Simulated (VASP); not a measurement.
VASP runs on FeO (space group Fm-3m) share one base input (PBE GGA, plane waves, VASP's PBE PAW potentials (set 64)) and change the settings named in each case.

### INCAR
```
SYSTEM  =  FeO
PREC  =  Accurate; ENCUT  =  400; LREAL  =  .False.
LASPH  =  .True.
EDIFF  =  1E-6; NELM  =  100; ALGO  =  Normal
LMAXMIX  =  4
ISMEAR  =  0; SIGMA  =  0.2
GGA  =  PE
ISPIN  =  2
ISIF  =  2
LWAVE  =  .False.; LCHARG  =  .False.; LORBIT  =  11
```

**POSCAR**
```
FeO
1
    0.0000000000     2.1491170000     2.1491170000
    2.1491170000     0.0000000000     2.1491170000
    2.1491170000     2.1491170000     0.0000000000
Fe O
1 1
Direct
  0.0000000000   0.0000000000   0.0000000000
  0.5000000000   0.5000000000   0.5000000000
```

KPOINTS:
```
kpoints
0
gamma
 9 9 9
```

POTCAR, in this order: Fe O (PBE.64 set). Program: vasp_std. The INCAR's line for the spin-polarised start is left out here.

```json
[
 {"change": "base run", "E(σ→0) (eV/atom)": "-7.4725", "pressure (GPa)": "-3.86", "−TS (eV)": "-0.0264"},
 {"change": "EDIFF = 1E-09, ENCUT = 560, KPOINTS 13×13×13 Γ-centred mesh", "E(σ→0) (eV/atom)": "-7.4654", "pressure (GPa)": "…", "−TS (eV)": "…"},
 {"change": "EDIFF = 1E-04, ENCUT = 320, ISPIN removed, the spin start removed, KPOINTS 2×2×2 Γ-centred mesh", "E(σ→0) (eV/atom)": "-6.7828", "pressure (GPa)": "-51.30", "−TS (eV)": "-0.1861"},
 {"change": "EDIFF = 1E-03, ISMEAR = 1, SIGMA = 0.5, KPOINTS 4×4×4 Γ-centred mesh shifted by (0.5, 0.5, 0.5)", "E(σ→0) (eV/atom)": "-7.4736", "pressure (GPa)": "-3.39", "−TS (eV)": "0.0306"},
 {"change": "ENCUT = 240, ISPIN removed, the spin start removed, KPOINTS 3×3×3 Γ-centred mesh shifted by (0.5, 0.5, 0.5)", "E(σ→0) (eV/atom)": "-6.8559", "pressure (GPa)": "-130.35", "−TS (eV)": "-0.1211"},
 {"change": "ENCUT = 200, ISMEAR = 1, SIGMA = 0.272, KPOINTS 8×8×8 Γ-centred mesh", "E(σ→0) (eV/atom)": "-7.4846", "pressure (GPa)": "-212.38", "−TS (eV)": "0.0043"},
 {"change": "EDIFF = 1E-04, ENCUT = 320, ISMEAR = -1, ISPIN removed, the spin start removed, SIGMA = 0.272, KPOINTS 6×6×6 Γ-centred mesh", "E(σ→0) (eV/atom)": "-6.8711", "pressure (GPa)": "-46.21", "−TS (eV)": "-1.0097"}
]
```

Fill in the missing entries.

- EDIFF = 1E-09, ENCUT = 560, KPOINTS 13×13×13 Γ-centred mesh, pressure (GPa): 1.58
- EDIFF = 1E-09, ENCUT = 560, KPOINTS 13×13×13 Γ-centred mesh, −TS (eV): -0.0266

Energies of different potentials or functionals have different zeros.  The spin-polarised runs start from 4 μB on Fe. With one Fe per cell they can only be ferromagnetic, whereas real FeO is antiferromagnetic at low temperature; runs without ISPIN are non-magnetic. At 400 eV the pressure can carry a Pulay error, and the very large negative pressures at 200 and 240 eV come mostly from it. Both runs at 320 eV are also non-magnetic, and FeO without moments prefers a smaller cell, which makes their pressures more negative too.

Left out are runs that ran out of time, are held back, or changed the cell or the kind of run, fixed moments of cells without a moment, rows past the twelfth, gaps on odd meshes, pressures of charged cells and columns that move by less than the noise.

The structure comes from a computed database's FeO entry; how it stands against other phases isn't given here. The cell was not relaxed at this level, its lattice was scaled by up to 2.5 %.
